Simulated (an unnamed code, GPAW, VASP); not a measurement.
**One structure in several programs: CsGeBr₃ (P1, 5 atoms in the cell)**

Self-consistent single point.

```xyz
5
Lattice="5.5333 0.0000 0.0000 0.0000 5.5333 0.0000 0.0000 0.0000 5.5333" Properties=species:S:1:pos:R:3 pbc="T T T"
Cs     0.0098     0.0185    -0.0063
Ge     2.7875     2.6565     2.8268
Br     2.8389     2.8855    -0.0114
Br     0.0249     2.8237     2.7222
Br     2.6389    -0.0843     2.7686
```

Shared settings, as the unnamed code writes them: kpoints.mp_grid.grid = 3 3 3; scf.occupations.method = fermi_dirac; scf.occupations.width = 0.01 eV. Potentials and cutoffs stand in the table.

| code | model | pressure (GPa) | largest force (eV/Å) | gap on the mesh (eV) | cutoff |
|---|---|---|---|---|---|
| GPAW | LDA (Perdew-Wang 92), GPAW PAW datasets LDA (gpaw-data 1.0.1) | -2.55 | 0.288 | 3.195 | 550 eV |
| VASP | LDA (PZ), VASP's LDA PAW potentials (set 64) | -2.68 | 0.286 | 3.191 | 300 eV |
| unnamed code | LDA (PW92), PAW files made with PBE | -2.53 | 0.287 | 3.197 | 420 eV |

Size of the force on each atom (eV/Å): Sizes of forces hide their directions.

```
code      Cs1    Ge2    Br3    Br4    Br5
------  -----  -----  -----  -----  -----
GPAW    0.008  0.153  0.234  0.190  0.288
VASP    0.007  0.156  0.234  0.190  0.286
unnamed  0.008  0.153  0.234  0.189  0.287
```

Gaps are read on the Γ-centred 3 × 3 × 3 mesh, which misses the zone corner R, where cubic halide perovskites such as this one have their band edges. The true gap at this level is therefore much smaller than the values in the table, which serve only to compare the programs.

The spread over the programs that give each value: pressure within 0.15 GPa; largest force within 0.002 eV/Å; gap on the mesh within 0.006 eV.

The unnamed code's pressure is given at a fixed set of plane waves, as the other plane-wave codes print theirs. The same LDA comes in different parametrisations, which differ slightly.

VASP's run is marked for a possible Pulay error in its stress at this cutoff; no cutoff test was made.

The starting cell comes from a database of computed structures (which also holds hypothetical and non-ambient phases and stackings), without a prior relaxation at this level. Its atoms were displaced at random from the sites of space group no. 221.

Left out of this page: ABINIT, CP2K and SIESTA (not drawn, or without a comparable value).

Keys are those of the unnamed code.
